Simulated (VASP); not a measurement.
Given:

```xyz
2
Lattice="0.0000 3.1573 3.3144 3.2058 0.0000 3.3144 3.2058 3.1573 0.0000" Properties=species:S:1:pos:R:3 pbc="T T T"
Sn     0.0000     0.0000     0.0000
Sn     1.6346     1.5786     1.6572
```

Method: PBE GGA, VASP's PBE PAW potentials (set 64) (plane waves; VASP). Numerical set-up: 400 eV cut-off, 7×7×7 Γ-centred mesh, Gaussian smearing of 0.050 eV, potentials Sn_d.

Unless said otherwise, spin-orbit coupling is left out, though it shifts the bands of the heavy elements here.

Q: What does the run give for the energy per atom (σ→0), pressure, largest force, band gap (on the k-mesh) with the smallest direct gap where there is one?

A: 
```json
{
 "band gap (on the k-mesh)": "none (metal, semimetal or under 0.01 eV)",
 "energy per atom (σ→0)": "-3.793 eV/atom",
 "pressure": "41.3 kbar",
 "largest_force": "0.263 eV/Å"
}
```

Only differences to runs with the same potentials and settings are physical.

The compound is Sn in the diamond structure, grey tin, stable below 13 °C. Here the cell is strained away from cubic and the atoms are displaced from their ideal sites; neither was relaxed.
